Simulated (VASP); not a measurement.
# CrTe2 (P-3m1) in VASP: notebook

One crystal, CrTe2, is run at these levels: PBE; tasks: relaxation of cell and atoms, relaxation of the atoms.

All numbers are computed with VASP 6.6.1; they aren't measurements. Logs are shortened: lines on timing, memory, paths and dates and some standing lists are left out, and cuts for length are marked.

### Step 1. The crystal as given

Symmetry: P-3m1, No. 164, trigonal system. The conventional cell has a = 3.810 Å, b = 3.810 Å, c = 6.130 Å, α = 90.00°, β = 90.00°, γ = 120.00°. Cr (site symmetry -3m) is surrounded by 6 Te at 2.69 Å. Around Te (site symmetry 3m) lie 3 Cr at 2.69 Å.

The cell was built by a generator and isn't the measured one.

### Step 2. Relaxation of cell and atoms, PBE, collinear spin, ferromagnetic start

The input, INCAR:

```
SYSTEM = CrTe2
PREC     = Accurate       ! precision mode
ENCUT    = 600            ! plane-wave cutoff, eV
EDIFF    = 1E-6           ! SCF threshold, eV
ISMEAR   = -1             ! smearing method
SIGMA    = 0.05           ! smearing width, eV
LREAL    = .FALSE.        ! projectors in reciprocal space
LASPH    = .TRUE.         ! aspherical terms in the spheres
NELM     = 100            ! most SCF steps
ALGO     = Normal         ! electronic algorithm
ISIF     = 3              ! what is computed and relaxed
LWAVE    = .FALSE.        ! write WAVECAR
LCHARG   = .FALSE.        ! write CHGCAR
ISPIN    = 2              ! spin polarisation
MAGMOM   = 3 0 0          ! initial moments
LORBIT   = 11             ! projections on sites
LMAXMIX  = 4              ! l up to which the mixer works
GGA      = PE             ! functional
IBRION   = 2              ! ionic algorithm
NSW      = 60             ! ionic steps
EDIFFG   = -0.01          ! ionic threshold
```

The input, KPOINTS:

```
Automatic mesh
0
G
  12 12 8
  0 0 0
```

The input, POSCAR:

```
CrTe2
1.0
    3.8100000000      0.0000000000      0.0000000000
   -1.9050000000      3.2995567884      0.0000000000
    0.0000000000      0.0000000000      6.1300000000
Cr Te
1 2
Direct
    0.0000000000      0.0000000000      0.0000000000
    0.3333333333      0.6666666667      0.2530000000
    0.6666666667      0.3333333333      0.7470000000
```

Potentials or basis: VASP PAW PBE potentials, release 64 (Cr_pv, Te).

The run is started by

```console
$ cat potpaw_PBE.64/Cr_pv/POTCAR potpaw_PBE.64/Te/POTCAR > POTCAR
$ mpirun -np 1 vasp_std > vasp.out
```

OUTCAR:

```text
SYSTEM = CrTe2
   PREC = Accurate
   ENCUT = 600
   EDIFF = 1E-6
   ISMEAR = -1
   LREAL = .FALSE.
   LASPH = .TRUE.
   NELM = 100
   ISIF = 3
   ISPIN = 2
   LORBIT = 11
   GGA = PE
   IBRION = 2
   NSW = 60
   EDIFFG = -0.01

 ion  position               nearest neighbor table
   1  0.000  0.000  0.000-   2 2.69   3 2.69   2 2.69   3 2.69   3 2.69   2 2.69
   2  0.333  0.667  0.253-   1 2.69   1 2.69   1 2.69
   3  0.667  0.333  0.747-   1 2.69   1 2.69   1 2.69

  LATTYP: Found a hexagonal cell.
 ALAT       =     3.8100000000
 C/A-ratio  =     1.6089238845

  Lattice vectors:

 A1 = (   3.8100000000,   0.0000000000,   0.0000000000)
 A2 = (  -1.9050000000,   3.2995567884,   0.0000000000)
 A3 = (   0.0000000000,   0.0000000000,   6.1300000000)

Analysis of symmetry for initial positions (statically):
=====================================================================
 Subroutine PRICEL returns:
 Original cell was already a primitive cell.

 Routine SETGRP: Setting up the symmetry group for a
 hexagonal supercell.

 Subroutine GETGRP returns: Found 12 space group operations
 (whereof 12 operations were pure point group operations)
 out of a pool of 24 trial point group operations.

The static configuration has the point symmetry D_3d.

Analysis of symmetry for dynamics (positions and initial velocities):
=====================================================================
 Subroutine PRICEL returns:
 Original cell was already a primitive cell.

 Routine SETGRP: Setting up the symmetry group for a
 hexagonal supercell.

 Subroutine GETGRP returns: Found 12 space group operations
 (whereof 12 operations were pure point group operations)
 out of a pool of 24 trial point group operations.

The dynamic configuration has the point symmetry D_3d.

Analysis of structural, dynamic, and magnetic symmetry:
=====================================================================
 Subroutine PRICEL returns:
 Original cell was already a primitive cell.

 Routine SETGRP: Setting up the symmetry group for a
 hexagonal supercell.

 Subroutine GETGRP returns: Found 12 space group operations
 (whereof 12 operations were pure point group operations)
 out of a pool of 24 trial point group operations.

The overall configuration has the point symmetry D_3d.

 Subroutine INISYM returns: Found 12 space group operations
 (whereof 12 operations are pure point group operations),
 and found     1 'primitive' translations

----------------------------------------------------------------------------------------

                                     Primitive cell

  volume of cell :      77.0621

  direct lattice vectors                    reciprocal lattice vectors
     3.810000000  0.000000000  0.000000000     0.262467192  0.151535504  0.000000000
    -1.905000000  3.299556788  0.000000000     0.000000000  0.303071007  0.000000000
     0.000000000  0.000000000  6.130000000     0.000000000  0.000000000  0.163132137

  length of vectors
     3.810000000  3.810000000  6.130000000     0.303071007  0.303071007  0.163132137

  position of ions in fractional coordinates (direct lattice)
     0.000000000  0.000000000  0.000000000
     0.333333333  0.666666667  0.253000000
     0.666666667  0.333333333  0.747000000

  ion indices of the primitive-cell ions
   primitive index   ion index
                 1           1
                 2           2
                 3           3

----------------------------------------------------------------------------------------

 KPOINTS: Automatic mesh

Automatic generation of k-mesh.
 Grid dimensions read from file:
 generate k-points for:   12   12    8

 Generating k-lattice:

  Cartesian coordinates                     Fractional coordinates (reciprocal lattice)
     0.021872266  0.012627959  0.000000000     0.083333333  0.000000000  0.000000000
     0.000000000  0.025255917  0.000000000     0.000000000  0.083333333  0.000000000
     0.000000000  0.000000000  0.020391517     0.000000000  0.000000000  0.125000000

  Length of vectors
     0.025255917  0.025255917  0.020391517

  Shift w.r.t. Gamma in fractional coordinates (k-lattice)
     0.000000000  0.000000000  0.000000000

 Subroutine IBZKPT returns following result:
 ===========================================

 Found    131 irreducible k-points:

 Following reciprocal coordinates:
            Coordinates               Weight
  0.000000  0.000000  0.000000      1.000000
  0.083333 -0.000000  0.000000      6.000000
  0.166667  0.000000  0.000000      6.000000
  0.250000 -0.000000  0.000000      6.000000
  0.333333 -0.000000  0.000000      6.000000
  0.416667 -0.000000  0.000000      6.000000
[... 16 lines left out ...]
  0.166667  0.000000  0.125000      6.000000
  0.000000  0.166667  0.125000      6.000000
 [... further k-points ...]
   k-points           NKPTS =    131   k-points in BZ     NKDIM =    131   number of bands    NBANDS=     18
   number of dos      NEDOS =    301   number of ions     NIONS =      3
   total plane-waves  NPLWV =  45000
   dimension x,y,z NGX =    30 NGY =   30 NGZ =   50
   dimension x,y,z NGXF=    60 NGYF=   60 NGZF=  100
   ions per type =               1   2
   NGX,Y,Z   is equivalent  to a cutoff of  13.09, 13.09, 13.56 a.u.
   NGXF,Y,Z  is equivalent  to a cutoff of  26.18, 26.18, 27.12 a.u.
 SYSTEM =  CrTe2
   PREC   = accura    normal or accurate (medium, high low for compatibility)
   ISTART =      0    job   : 0-new  1-cont  2-samecut
   ICHARG =      2    charge: 1-file 2-atom 10-const
   ISPIN  =      2    spin polarized calculation?
   LNONCOLLINEAR =      F non collinear calculations
   LSORBIT =      F    spin-orbit coupling
   LASPH  =      T    aspherical Exc in radial PAW
   ENCUT  =  600.0 eV  44.10 Ry    6.64 a.u.   7.61  7.61 12.24*2*pi/ulx,y,z
   NELM   =    100;   NELMIN=  2; NELMDL= -5     # of ELM steps
   EDIFF  = 0.1E-05   stopping-criterion for ELM
   LREAL  =      F    real-space projection
   EDIFFG = -.1E-01   stopping-criterion for IOM
   NSW    =     60    number of steps for IOM
   IBRION =      2    ionic relax: 0-MD 1-quasi-New 2-CG
   NFREE  =      1    steps in history (QN), initial steepest desc. (CG)
   ISIF   =      3    stress and relaxation
   ISYM   =      2    0-nonsym 1-usesym 2-fastsym
   POTIM  = 0.5000    time-step for ionic-motion
   TEBEG  =    0.0;   TEEND  =   0.0 temperature during run
   PSTRESS=    0.0 pullay stress
   NELECT =      24.0000    total number of electrons
   NUPDOWN=      -1.0000    fix difference up-down
   EMIN   =  10.00;   EMAX   =-10.00  energy-range for DOS
   EFERMI =   0.00;   METHOD = LEGACY
   ISMEAR =    -1;   SIGMA  =   0.05  broadening in eV -4-tet -1-fermi 0-gaus
   EFERMI_NEDOS =   21; number of points for ismear=-14 and -15
   IALGO  =     38    algorithm
   IMIX   =      4    mixing-type and parameters
     AMIX     =   0.40;   BMIX     =  1.00
     AMIX_MAG =   1.60;   BMIX_MAG =  1.00
  volume/ion in A,a.u.               =      25.69       173.35
  Fermi-wavevector in a.u.,A,eV,Ry     =   1.109681  2.096993 16.754110  1.231392
  Thomas-Fermi vector in A             =   2.246224
   LORBIT       =     11    0 simple, 1 ext, 2 COOP (PROOUT), +10 PAW based schemes
   GGA     = PE    functional components
   LHFCALC =     F    Hartree Fock is set to
   AEXX    =    0.0000 exact exchange contribution
   IVDW    =     0    specifies the selected vdW correction
   LEPSILON=     F    determine dielectric tensor
   LRPA    =     F    only Hartree local field effects (RPA)
 conjugate gradient relaxation of ions
 spin polarized calculation
  energy-cutoff  :      600.00
  volume of cell :       77.06
 maximum number of plane-waves:      2599
   NGX = 15   NGY = 15   NGZ = 25

--------------------------------------- Ionic step        1  -------------------------------------------

 number of electron      24.0000012 magnetization       2.4505981

 Free energy of the ion-electron system (eV)
  ---------------------------------------------------
  ext. energy  EPLUGINS =         0.00000000
  ---------------------------------------------------
  free energy    TOTEN  =       -16.39180076 eV

  energy without entropy =      -16.37844294  energy(sigma->0) =      -16.38512185

------------------------ aborting loop because EDIFF is reached ----------------------------------------

  FORCE on cell =-STRESS in cart. coord.  units (eV):
  Direction    XX          YY          ZZ          XY          YZ          ZX
  --------------------------------------------------------------------------------------
  -------------------------------------------------------------------------------------
  Total        0.3485220      0.3485220      0.3516561      0.0000000      0.0000000     -0.0000000
  in kB        7.2460233      7.2460233      7.3111826      0.0000000      0.0000000     -0.0000000
  external PRESSURE =       7.2677431 kB  Pullay stress =       0.0000000 kB
[... 92 lines left out ...]
  FREE ENERGIE OF THE ION-ELECTRON SYSTEM (eV)
  ---------------------------------------------------
  free  energy   TOTEN  =       -16.3938929063 eV

  energy  without entropy=      -16.3804378601  energy(sigma->0) =      -16.38716538

[... ionic steps 4 to 16 ...]

--------------------------------------- Ionic step       17  -------------------------------------------

 number of electron      24.0000013 magnetization       2.4678409

------------------------ aborting loop because EDIFF is reached ----------------------------------------
[... 69 lines left out ...]
--------------------------------------- Ionic step       19  -------------------------------------------

 number of electron      24.0000014 magnetization       2.4645460

 Free energy of the ion-electron system (eV)
  ---------------------------------------------------
  ext. energy  EPLUGINS =         0.00000000
  ---------------------------------------------------
  free energy    TOTEN  =       -16.39560537 eV

  energy without entropy =      -16.38185358  energy(sigma->0) =      -16.38872947

 E-fermi :   6.3314     XC(G=0):  -9.8576

 val. band max:        6.3270754719   @ k =   0.1667   0.0833   0.2500
 cond. band min:       6.3335473858   @ k =   0.0833  -0.0000   0.5000
 fundamental gap:      0.0064719139
 Fermi energy:         6.3314202919

 spin component 1

 k-point     1 :       0.0000    0.0000    0.0000
  band No.  band energies     occupation
      1     -37.4825      1.00000
      2     -37.4771      1.00000
      3     -37.4771      1.00000
      4      -5.9912      1.00000
      5      -4.1513      1.00000
      6       1.2512      1.00000
[... 493 lines left out ...]
     17      11.8997      0.00000
     18      12.6368      0.00000

 [... further k-points ...]

 spin component 2

 k-point     1 :       0.0000    0.0000    0.0000
  band No.  band energies     occupation
      1     -34.7575      1.00000
      2     -34.7028      1.00000
      3     -34.7028      1.00000
      4      -6.0651      1.00000
      5      -4.3117      1.00000
      6       1.4173      1.00000
[... 525 lines left out ...]
  FREE ENERGIE OF THE ION-ELECTRON SYSTEM (eV)
  ---------------------------------------------------
  free  energy   TOTEN  =       -16.3956053687 eV

  energy  without entropy=      -16.3818535769  energy(sigma->0) =      -16.38872947

 reached required accuracy - stopping structural energy minimisation

 total charge

# of ion       s       p       d       tot
------------------------------------------
    1        0.282   6.234   4.141  10.657
    2        1.386   1.952   0.039   3.377
    3        1.386   1.952   0.039   3.377
--------------------------------------------------
tot          3.055  10.138   4.219  17.411

 magnetization (x)

# of ion       s       p       d       tot
------------------------------------------
    1        0.045   0.025   2.692   2.762
    2       -0.004  -0.172   0.006  -0.170
    3       -0.004  -0.172   0.006  -0.170
--------------------------------------------------
tot          0.036  -0.320   2.705   2.421
```

It took 56 min on 1 thread of AMD EPYC 7R13 (Zen 3), shared host; peak memory 0.48 GiB.

What came out:

- Free energy: -16.3956 eV
- Relaxed volume: 26.26 Å³/atom
- Relaxed cell: a = 3.826 Å, b = 3.826 Å, c = 6.213 Å, α = 90.00°, β = 90.00°, γ = 120.00°
- Space group after relaxing (to 0.05 Å): P-3m1 (No. 164)
- Energy gained by relaxing: 1.3 meV/atom
- Ionic steps: 19
- Pressure after relaxing: 0.0 GPa
- Band gap on the k mesh: none (metal or under the smearing width)
- Net moment: 2.46 μB per cell
- Site moments: Cr +2.76; Te -0.17 μB
- Valence electrons inside the program's atomic spheres: Cr 10.66; Te 3.38

Step by step:
```csv
step,energy change (eV),largest force (eV/Å),pressure (GPa),volume (Å³)
1,0.0000,0.0059,0.73,77.06
2,-0.0017,0.1107,-0.30,78.37
3,-0.0021,0.0775,0.01,77.99
4,-0.0026,0.0622,0.06,78.12
5,-0.0035,0.0168,0.01,78.52
6,-0.0036,0.0000,0.08,78.67
7,-0.0034,0.0338,0.17,78.98
8,-0.0031,0.0172,-0.20,79.39
9,-0.0033,0.0264,-0.09,79.18
10,-0.0033,0.0293,-0.07,79.11
11,-0.0034,0.0319,-0.03,79.04
12,-0.0034,0.0333,-0.02,79.01
13,-0.0034,0.0341,-0.04,79.00
14,-0.0034,0.0343,-0.01,78.99
15,-0.0034,0.0343,0.00,78.98
16,-0.0035,0.0249,0.01,78.98
17,-0.0037,0.0028,-0.09,78.95
18,-0.0038,0.0109,-0.08,78.94
19,-0.0038,0.0017,0.01,78.77
```

Final structure:
```
Cr Te
1.0
     3.82641    0.00000    0.00000
    -1.91321    3.31377    0.00000
     0.00000    0.00000    6.21251
Cr Te
1 2
Direct
  0.00000 0.00000 0.00000
  0.33333 0.66667 0.24967
  0.66667 0.33333 0.75033
```

Caveat: this functional lacks dispersion, which binds the layers, so the pressure and a relaxed spacing across them are unreliable; a cell with one magnetic atom can't hold antiferromagnetic order, which such compounds often take. The run has no spin-orbit coupling, so splittings on Te are missing.

### Step 3. Relaxation of the atoms, PBE, collinear spin, ferromagnetic start

Changes to INCAR since step 2:

```diff
@@ -2,3 +2,3 @@
 PREC     = Accurate       ! precision mode
-ENCUT    = 600            ! plane-wave cutoff, eV
+ENCUT    = 520            ! plane-wave cutoff, eV
 EDIFF    = 1E-6           ! SCF threshold, eV
@@ -10,3 +10,3 @@
 ALGO     = Normal         ! electronic algorithm
-ISIF     = 3              ! what is computed and relaxed
+ISIF     = 2              ! what is computed and relaxed
 LWAVE    = .FALSE.        ! write WAVECAR
```

KPOINTS is that of step 2.

POSCAR is that of step 2.

Potentials or basis: VASP PAW PBE potentials, release 64 (Cr_pv, Te).

The run is started by

```console
$ cat potpaw_PBE.64/Cr_pv/POTCAR potpaw_PBE.64/Te/POTCAR > POTCAR
$ mpirun -np 1 vasp_std > vasp.out
```

Wall time 6.8 min (1 thread of AMD EPYC 7R13 (Zen 3), shared host); peak memory 0.4 GiB.

The run converged. Its results:

```
Free energy                                           : -16.3918 eV
Pressure after relaxing                               : 0.7 GPa
Largest force after relaxing                          : 0.006 eV/Å
Band gap on the k mesh                                : none (metal or under the smearing width)
Net moment                                            : 2.45 μB per cell
Site moments                                          : Cr +2.74; Te -0.17 μB
Valence electrons inside the program's atomic spheres : Cr 10.67; Te 3.38
```

Forces in eV/Å, atoms in the order of the input:
```
Cr   0.000  0.000  0.000
Te   0.000  0.000  0.006
Te   0.000  0.000 -0.006
```

Final structure:
```
CELL_PARAMETERS angstrom
3.81000 0.00000 0.00000
-1.90500 3.29956 0.00000
0.00000 0.00000 6.13000
ATOMIC_POSITIONS crystal
Cr 0.00000 0.00000 0.00000
Te 0.33333 0.66667 0.25300
Te 0.66667 0.33333 0.74700
```

Levels at points of the mesh, in eV from the Fermi level:
Spin up:
```tsv
k point	band 9	band 10	band 11	band 12	band 13	band 14	band 15	band 16	band 17	band 18
(0.00, 0.00, 0.00)	-1.18	-1.18	-0.98	1.15	1.15	1.46	2.52	2.52	4.93	6.24
(0.50, 0.00, 0.00)	-2.60	-2.25	-1.34	-0.99	-0.82	-0.61	1.40	2.74	4.89	5.64
(0.00, 0.00, 0.50)	-2.00	-1.19	-1.19	-0.24	0.82	0.82	2.98	2.98	5.40	6.34
(0.50, 0.00, 0.50)	-2.44	-1.30	-0.83	-0.82	-0.66	-0.60	1.87	2.42	4.49	4.81
```
Spin down:
| k point | band 8 | band 9 | band 10 | band 11 | band 12 | band 13 | band 14 | band 15 |
| --- | --- | --- | --- | --- | --- | --- | --- | --- |
| (0.00, 0.00, 0.00) | -1.55 | 1.00 | 1.00 | 1.27 | 1.27 | 1.29 | 1.54 | 3.35 |
| (0.50, 0.00, 0.00) | -2.65 | -1.94 | -1.43 | -1.40 | 0.97 | 1.97 | 2.10 | 2.72 |
| (0.00, 0.00, 0.50) | -1.45 | -1.45 | 0.66 | 0.66 | 1.27 | 1.27 | 2.00 | 3.78 |
| (0.50, 0.00, 0.50) | -1.80 | -1.79 | -0.86 | -0.64 | 0.84 | 1.93 | 2.13 | 2.93 |

Caveat: the relaxation stopped at its first step, so nothing moved; this functional lacks dispersion, which binds the layers, so the pressure and a relaxed spacing across them are unreliable; a cell with one magnetic atom can't hold antiferromagnetic order, which such compounds often take. Spin-orbit coupling is left out, which matters for the levels of Te.
